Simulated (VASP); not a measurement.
Calculation: AM05 GGA, VASP's PBE PAW potentials (set 64) (plane waves; VASP).

A VASP calculation is set up with these files.

File POSCAR:
```
TiO2
9.2021270
  0.5000000006   0.0000000000   0.0000000000
  0.0000000000   0.5000000006   0.0000000000
  0.0000000000   0.0000000000   0.3196269027
Ti O
2 4
Cartesian
  0.5000000006   0.5000000006   0.0000000000
  0.2500000003   0.2500000003   0.1598134514
  0.1523266874   0.1523266874   0.3196269027
  0.4023266878   0.0976733129   0.1598134514
  0.0976733129   0.4023266878   0.1598134514
  0.3476733132   0.3476733132   0.0000000000
```

### KPOINTS
```
k-points along high-symmetry lines
10
Line-mode
Reciprocal
  0.000000   0.000000   0.000000 ! GAMMA
  0.000000   0.500000   0.000000 ! X

  0.000000   0.500000   0.000000 ! X
  0.500000   0.500000   0.000000 ! M

  0.500000   0.500000   0.000000 ! M
  0.000000   0.000000   0.000000 ! GAMMA

  0.000000   0.000000   0.000000 ! GAMMA
  0.000000   0.000000   0.500000 ! Z

  0.000000   0.000000   0.500000 ! Z
  0.000000   0.500000   0.500000 ! R

  0.000000   0.500000   0.500000 ! R
  0.500000   0.500000   0.500000 ! A

  0.500000   0.500000   0.500000 ! A
  0.000000   0.000000   0.500000 ! Z

  0.000000   0.500000   0.000000 ! X
  0.000000   0.500000   0.500000 ! R

  0.500000   0.500000   0.000000 ! M
  0.500000   0.500000   0.500000 ! A
```

**INCAR**
```
SYSTEM=TiO2
SIGMA=0.05   ! width (eV)
LASPH=.TRUE.
ISMEAR=0   ! Gaussian
NELM=100   ! most electronic steps
ALGO=Normal   ! blocked Davidson
EDIFF=1E-7
LMAXMIX=4
ICHARG=11
LORBIT=11   ! lm-projected
LREAL=.FALSE.   ! projection in real space or not
LWAVE=.FALSE.
ENCUT=520   ! plane-wave cut-off (eV)
LCHARG=.FALSE.
PREC=Accurate
GGA=AM   ! AM05
```

POTCAR, in this order: Ti_sv O (PBE.64 set). Program: vasp_std. Read from the step before: CHGCAR.

**Question.** What will the output report for the number of irreducible k-points (NKPTS), largest plane-wave count, number of space-group operations, FFT grid (NGX, NGY, NGZ)?

**Answer.** 
The number of irreducible k-points (NKPTS) is 90 and the largest plane-wave count is 1700. The number of space-group operations is 16 and the FFT grid (NGX, NGY, NGZ) is 36 × 36 × 24.

The compound is TiO2 in the rutile structure. It was relaxed first.
